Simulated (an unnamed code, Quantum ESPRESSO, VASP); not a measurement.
Code comparison for Ba (Cmcm, 2 atoms in the cell)

Self-consistent single point, at a second geometry (lattice scaled by 0.98). First geometry:

```
CELL_PARAMETERS angstrom
      2.15649    -3.91208     0.00000
      2.15649     3.91208     0.00000
      0.00000     0.00000     7.26927
ATOMIC_POSITIONS crystal
  Ba 0.64960 0.35040 0.75000
  Ba 0.35040 0.64960 0.25000
```

Shared settings, as the unnamed code writes them: kpoints.mp_grid.grid = 6 6 3; scf.occupations.method = gaussian; scf.occupations.width = 0.272 eV. Potentials and cutoffs stand in the table.

```tsv
code	model	ΔF from the first geometry (meV/atom)	pressure (GPa)	largest force (eV/Å)	cutoff
unnamed code	PBEsol, PAW files made with PBE	-3.0	0.13	0.047	default
VASP	PBEsol, VASP's PBE PAW potentials (set 64)	-1.4	0.21	0.048	300 eV
Quantum ESPRESSO	PBEsol, PseudoDojo standard norm-conserving (PBESOL) pseudopotentials	-3.1	0.13	0.047	60 Ry
```

The spread over the programs that give each value: ΔF from the first geometry within 1.7 meV/atom; pressure within 0.08 GPa; largest force within 0.001 eV/Å.

The unnamed code's pressure is given at a fixed set of plane waves, as the other plane-wave codes print theirs.

VASP's run is marked for a possible Pulay error in its stress at this cutoff; no cutoff test was made.

The starting cell comes from a database of computed structures (which also holds hypothetical and non-ambient phases and stackings), without a prior relaxation at this level. Its lattice was rescaled by a random factor within 2.5 % of one. For this run, on top of that: lattice scaled by 0.98.

Left out of this page: ABINIT, GPAW, CP2K, Elk, FLEUR and SIESTA (not drawn, or without a comparable value).

Keys are those of the unnamed code.
